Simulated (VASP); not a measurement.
Calculation: r2SCAN+rVV10, VASP's PBE PAW potentials (set 64) (plane waves; VASP).

Input for VASP

File POSCAR:
```
PtSe2 monolayer
1.0
  3.7156650266   0.0000000000   0.0000000000
 -1.8578325133   3.2178605325   0.0000000000
  0.0000000000   0.0000000000  18.7345227859
Se Pt
2 1
Cartesian
  1.8578343711   1.0726191049   8.0843179453
 -0.0000018578   2.1452414276  10.6502048406
 -1.8578325133   3.2178605325   9.3672613930
```

**KPOINTS**
```
Automatic mesh
0
G
6 6 1
0 0 0
```

### INCAR
```
! general
SYSTEM    =  PtSe2 monolayer
PREC      =  Accurate
ENCUT     =  400
LREAL     =  F
LASPH     =  T

! electronic loop
EDIFF     =  1E-6
NELM      =  100
ALGO      =  Normal
LMAXMIX   =  6
LMIXTAU   =  T

! smearing
ISMEAR    =  0
SIGMA     =  0.05

! functional
METAGGA   =  R2SCAN
LUSE_VDW  =  T
BPARAM    =  11.95
CPARAM    =  0.0093

! ions
IBRION    =  2
NSW       =  60
ISIF      =  4
EDIFFG    =  -0.02

! output
LWAVE     =  F
LCHARG    =  F
```

POTCAR, in this order: Se Pt (PBE.64 set). Program: vasp_std.

The run wrote:

**OSZICAR**
```
...
DAV:  19    -0.807466640428E+02   -0.45666E-03   -0.36949E-04   296   0.153E-01    0.229E-01
DAV:  20    -0.807452811596E+02    0.13829E-02   -0.87274E-04   217   0.342E-01    0.225E-01
DAV:  21    -0.807502972168E+02   -0.50161E-02   -0.26184E-03   238   0.469E-01    0.122E-01
DAV:  22    -0.807420243332E+02    0.82729E-02   -0.26146E-03   210   0.535E-01    0.110E-01
DAV:  23    -0.807421738652E+02   -0.14953E-03   -0.19727E-05   295   0.320E-02    0.111E-01
DAV:  24    -0.807433150680E+02   -0.11412E-02   -0.21303E-03   210   0.530E-01    0.114E-01
DAV:  25    -0.807427450792E+02    0.56999E-03   -0.18620E-03   210   0.455E-01    0.132E-01
DAV:  26    -0.807385120452E+02    0.42330E-02   -0.38265E-04   217   0.223E-01    0.116E-01
DAV:  27    -0.807344852867E+02    0.40268E-02   -0.97782E-04   210   0.334E-01    0.119E-01
DAV:  28    -0.807392264298E+02   -0.47411E-02   -0.71907E-04   224   0.293E-01    0.117E-01
DAV:  29    -0.807514831117E+02   -0.12257E-01   -0.20625E-03   238   0.455E-01    0.149E-01
DAV:  30    -0.807473489981E+02    0.41341E-02   -0.24239E-04   217   0.157E-01    0.157E-01
DAV:  31    -0.807503143664E+02   -0.29654E-02   -0.26459E-04   217   0.209E-01    0.171E-01
DAV:  32    -0.807393822480E+02    0.10932E-01   -0.10468E-02   224   0.877E-01    0.177E-01
DAV:  33    -0.807395432543E+02   -0.16101E-03   -0.16700E-04   266   0.136E-01    0.184E-01
DAV:  34    -0.807395778830E+02   -0.34629E-04   -0.33064E-05   238   0.685E-02    0.185E-01
DAV:  35    -0.807396689381E+02   -0.91055E-04   -0.77998E-05   210   0.108E-01    0.183E-01
DAV:  36    -0.807395555342E+02    0.11340E-03   -0.45906E-04   210   0.226E-01    0.172E-01
DAV:  37    -0.807395853958E+02   -0.29862E-04   -0.74093E-05   210   0.953E-02    0.175E-01
DAV:  38    -0.807397296964E+02   -0.14430E-03   -0.97381E-05   210   0.107E-01    0.148E-01
DAV:  39    -0.807397136601E+02    0.16036E-04   -0.57054E-05   217   0.782E-02    0.120E-01
DAV:  40    -0.807393289470E+02    0.38471E-03   -0.30305E-04   210   0.165E-01    0.104E-01
DAV:  41    -0.807392634498E+02    0.65497E-04   -0.70662E-06   287   0.277E-02    0.105E-01
DAV:  42    -0.807390834475E+02    0.18000E-03   -0.82324E-04   210   0.318E-01    0.975E-02
DAV:  43    -0.807401321899E+02   -0.10487E-02   -0.10155E-03   224   0.354E-01    0.836E-02
DAV:  44    -0.807419730610E+02   -0.18409E-02   -0.11083E-03   245   0.383E-01    0.500E-02
DAV:  45    -0.807415794969E+02    0.39356E-03   -0.35874E-04   259   0.227E-01    0.267E-02
DAV:  46    -0.807417009469E+02   -0.12145E-03   -0.36817E-04   224   0.239E-01    0.194E-02
DAV:  47    -0.807404538492E+02    0.12471E-02   -0.27153E-04   210   0.192E-01    0.182E-02
DAV:  48    -0.807388341471E+02    0.16197E-02   -0.14458E-03   210   0.448E-01    0.275E-02
DAV:  49    -0.807399515253E+02   -0.11174E-02   -0.46911E-04   210   0.262E-01    0.311E-02
DAV:  50    -0.807389502927E+02    0.10012E-02   -0.60536E-04   210   0.285E-01    0.335E-02
DAV:  51    -0.807390521824E+02   -0.10189E-03   -0.41160E-04   210   0.221E-01    0.342E-02
DAV:  52    -0.807393575879E+02   -0.30541E-03   -0.21478E-04   210   0.156E-01    0.358E-02
DAV:  53    -0.807395555117E+02   -0.19792E-03   -0.27945E-04   217   0.146E-01    0.344E-02
DAV:  54    -0.807395443507E+02    0.11161E-04   -0.59975E-06   294   0.188E-02    0.324E-02
DAV:  55    -0.807395782831E+02   -0.33932E-04   -0.64883E-06   231   0.235E-02    0.294E-02
DAV:  56    -0.807396257996E+02   -0.47516E-04   -0.24735E-04   210   0.136E-01    0.148E-02
DAV:  57    -0.807396005108E+02    0.25289E-04   -0.21293E-04   210   0.127E-01    0.125E-02
DAV:  58    -0.807396098050E+02   -0.92942E-05   -0.35019E-05   238   0.751E-02    0.106E-02
DAV:  59    -0.807395873127E+02    0.22492E-04   -0.10446E-04   210   0.129E-01    0.635E-03
DAV:  60    -0.807393815239E+02    0.20579E-03   -0.34351E-04   210   0.190E-01    0.333E-03
DAV:  61    -0.807394846062E+02   -0.10308E-03   -0.12447E-04   210   0.148E-01    0.312E-03
DAV:  62    -0.807393336326E+02    0.15097E-03   -0.56375E-05   252   0.878E-02    0.216E-03
DAV:  63    -0.807394779984E+02   -0.14437E-03   -0.12825E-04   210   0.138E-01    0.132E-03
DAV:  64    -0.807395521160E+02   -0.74118E-04   -0.27417E-05   210   0.617E-02    0.110E-03
DAV:  65    -0.807396165518E+02   -0.64436E-04   -0.20445E-05   210   0.488E-02    0.107E-03
DAV:  66    -0.807396577434E+02   -0.41192E-04   -0.47941E-05   273   0.591E-02    0.810E-04
DAV:  67    -0.807396599815E+02   -0.22381E-05   -0.60033E-07   210   0.887E-03    0.538E-04
DAV:  68    -0.807396608623E+02   -0.88074E-06   -0.64562E-07   168   0.888E-03
   1 F= -.80739661E+02 E0= -.80739661E+02  d E =-.807397E+02
       N       E                     dE             d eps       ncg     rms          rms(c)
DAV:   1    -0.807593818027E+02   -0.19722E-01   -0.73956E-01   273   0.611E+00    0.456E-01
DAV:   2    -0.807531545148E+02    0.62273E-02   -0.39933E-02   267   0.156E+00    0.296E-01
DAV:   3    -0.807519223310E+02    0.12322E-02   -0.58167E-03   259   0.738E-01    0.161E-01
DAV:   4    -0.807503516886E+02    0.15706E-02   -0.40695E-03   273   0.511E-01    0.700E-02
DAV:   5    -0.807500729250E+02    0.27876E-03   -0.47338E-04   280   0.188E-01    0.325E-02
DAV:   6    -0.807504437365E+02   -0.37081E-03   -0.17645E-04   238   0.144E-01    0.141E-02
DAV:   7    -0.807504566841E+02   -0.12948E-04   -0.15182E-04   252   0.135E-01    0.849E-03
DAV:   8    -0.807506222536E+02   -0.16557E-03   -0.13534E-04   224   0.142E-01    0.717E-03
DAV:   9    -0.807508877137E+02   -0.26546E-03   -0.17969E-04   252   0.124E-01    0.598E-03
DAV:  10    -0.807510146887E+02   -0.12697E-03   -0.38700E-05   245   0.608E-02    0.249E-03
DAV:  11    -0.807510619730E+02   -0.47284E-04   -0.15328E-05   259   0.411E-02    0.288E-03
DAV:  12    -0.807510989185E+02   -0.36945E-04   -0.41876E-05   238   0.748E-02    0.942E-04
DAV:  13    -0.807511397252E+02   -0.40807E-04   -0.17378E-05   273   0.518E-02    0.591E-04
DAV:  14    -0.807511488609E+02   -0.91357E-05   -0.22491E-06   246   0.158E-02    0.494E-04
DAV:  15    -0.807511526656E+02   -0.38046E-05   -0.26479E-06   232   0.130E-02    0.216E-04
DAV:  16    -0.807511586147E+02   -0.59491E-05   -0.32599E-06   212   0.175E-02    0.201E-04
DAV:  17    -0.807511610384E+02   -0.24237E-05   -0.20995E-06   182   0.142E-02    0.178E-04
DAV:  18    -0.807511631322E+02   -0.20938E-05   -0.88785E-07   203   0.883E-03    0.747E-05
DAV:  19    -0.807511635104E+02   -0.37819E-06   -0.22128E-07   175   0.521E-03
   2 F= -.80751164E+02 E0= -.80751164E+02  d E =-.115026E-01
       N       E                     dE             d eps       ncg     rms          rms(c)
DAV:   1    -0.807546707971E+02   -0.35077E-02   -0.19727E-01   280   0.315E+00    0.234E-01
DAV:   2    -0.807522578585E+02    0.24129E-02   -0.10245E-02   231   0.821E-01    0.151E-01
DAV:   3    -0.807522698955E+02   -0.12037E-04   -0.17815E-03   252   0.417E-01    0.809E-02
DAV:   4    -0.807523627566E+02   -0.92861E-04   -0.17898E-03   238   0.344E-01    0.354E-02
DAV:   5    -0.807521985637E+02    0.16419E-03   -0.21443E-04   301   0.138E-01    0.172E-02
DAV:   6    -0.807523139493E+02   -0.11539E-03   -0.75984E-05   224   0.104E-01    0.756E-03
DAV:   7    -0.807523176001E+02   -0.36508E-05   -0.64482E-05   238   0.989E-02    0.450E-03
DAV:   8    -0.807523844623E+02   -0.66862E-04   -0.72014E-05   210   0.113E-01    0.373E-03
DAV:   9    -0.807525081353E+02   -0.12367E-03   -0.85123E-05   245   0.920E-02    0.359E-03
DAV:  10    -0.807525796294E+02   -0.71494E-04   -0.17722E-05   259   0.366E-02    0.144E-03
DAV:  11    -0.807526022685E+02   -0.22639E-04   -0.58477E-06   273   0.211E-02    0.164E-03
DAV:  12    -0.807526124926E+02   -0.10224E-04   -0.14477E-05   287   0.434E-02    0.580E-04
DAV:  13    -0.807526352957E+02   -0.22803E-04   -0.46012E-06   273   0.268E-02    0.325E-04
DAV:  14    -0.807526376975E+02   -0.24018E-05   -0.77912E-07   238   0.104E-02    0.288E-04
DAV:  15    -0.807526391272E+02   -0.14297E-05   -0.54341E-07   217   0.736E-03    0.126E-04
DAV:  16    -0.807526397997E+02   -0.67243E-06   -0.13050E-06   189   0.118E-02
   3 F= -.80752640E+02 E0= -.80752640E+02  d E =-.129789E-01
```

OUTCAR:
```
------------------------ aborting loop because EDIFF is reached ----------------------------------------
  FORCE on cell =-STRESS in cart. coord.  units (eV):
  Direction    XX          YY          ZZ          XY          YZ          ZX
  --------------------------------------------------------------------------------------
  Total       -0.1434554     -0.1434554     -0.0869648     -0.0000000     -0.0000000      0.0000000
  in kB       -1.0260798     -1.0260800     -0.6220250     -0.0000000     -0.0000000      0.0000000
  external PRESSURE =      -0.8913949 kB  Pullay stress =       0.0000000 kB
  volume of cell :      224.00
      direct lattice vectors                 reciprocal lattice vectors
     3.694945995  0.000000000  0.000000000     0.270639950  0.156254037  0.000000000
    -1.847472997  3.199917325 -0.000000000    -0.000000000  0.312508074  0.000000000
    -0.000000000 -0.000000000 18.945215683    -0.000000000  0.000000000  0.052783775
 POSITION                                       TOTAL-FORCE (eV/Angst)
 -----------------------------------------------------------------------------------
      1.84747      1.06664      8.14913         0.000000     -0.000000      0.014300
     -0.00000      2.13328     10.79608         0.000000      0.000000     -0.014300
     -1.84747      3.19992      9.47261        -0.000000      0.000000      0.000000
 -----------------------------------------------------------------------------------
    total drift:                               -0.000000     -0.000000      0.000000
  FREE ENERGIE OF THE ION-ELECTRON SYSTEM (eV)
  ---------------------------------------------------
  free  energy   TOTEN  =       -80.7526397997 eV

  energy  without entropy=      -80.7526397997  energy(sigma->0) =      -80.75263980

 reached required accuracy - stopping structural energy minimisation
```
(Selected blocks of OUTCAR.)

CONTCAR:
```
PtSe2 monolayer
   1.00000000000000
     3.6949459948251326    0.0000000000000000    0.0000000000000000
    -1.8474729974125663    3.1999173253644360   -0.0000000000000000
    -0.0000000000000001   -0.0000000000000002   18.9452156830004732
  Se              Pt
     2     1
Direct
     0.6666669999999968    0.3333330000000032    0.4301420693750804
     0.3333330000000032    0.6666669999999968    0.5698579306249196
     0.0000000000000000    1.0000000000000000    0.5000000000000000
```

OUTCAR:
```
 val. band max:       -2.9517026222   @ k =   0.0000   0.0000   0.0000

 cond. band min:      -1.1077500110   @ k =   0.1667   0.0000   0.0000


 Fermi energy:        -2.6910805977

 k-point     1 :       0.0000    0.0000    0.0000
  band No.  band energies     occupation
      1     -17.5710      2.00000
      2     -15.6970      2.00000
      3      -8.3380      2.00000
      4      -8.2692      2.00000
      5      -8.2692      2.00000
      6      -6.0022      2.00000
      7      -6.0022      2.00000
      8      -4.3040      2.00000
      9      -3.6307      2.00000
     10      -2.9517      2.00000
     11      -2.9517      2.00000
     12       0.2222      0.00000
     13       0.2222      0.00000
     14       2.2440      0.00000
     15       2.9025      0.00000

 k-point     2 :       0.1667    0.0000    0.0000
  band No.  band energies     occupation
      1     -17.2613      2.00000
      2     -15.7140      2.00000
      3      -8.3148      2.00000
      4      -8.0933      2.00000
      5      -8.0265      2.00000
      6      -6.4869      2.00000
      7      -6.1808      2.00000
      8      -5.0125      2.00000
      9      -3.2473      2.00000
     10      -3.1767      2.00000
     11      -3.0291      2.00000
     12      -1.1078      0.00000
     13      -0.1070      0.00000
     14       3.0185      0.00000
     15       3.3725      0.00000

 k-point     3 :       0.3333   -0.0000    0.0000
  band No.  band energies     occupation
      1     -16.5174      2.00000
      2     -15.7596      2.00000
      3      -8.5813      2.00000
      4      -7.8456      2.00000
      5      -7.7362      2.00000
      6      -7.0425      2.00000
      7      -6.0972      2.00000
      8      -5.3763      2.00000
      9      -4.4087      2.00000
     10      -3.8335      2.00000
     11      -3.6072      2.00000
     12      -0.9605      0.00000
     13      -0.1614      0.00000
     14       2.4666      0.00000
     15       4.1867      0.00000
...
```

The cell holds a wide vacuum, so values per volume refer to the whole cell. Unless said otherwise, spin-orbit coupling is left out, though it shifts the bands of the heavy elements here.

The cell is a sheet with vacuum, built from a generated structure.
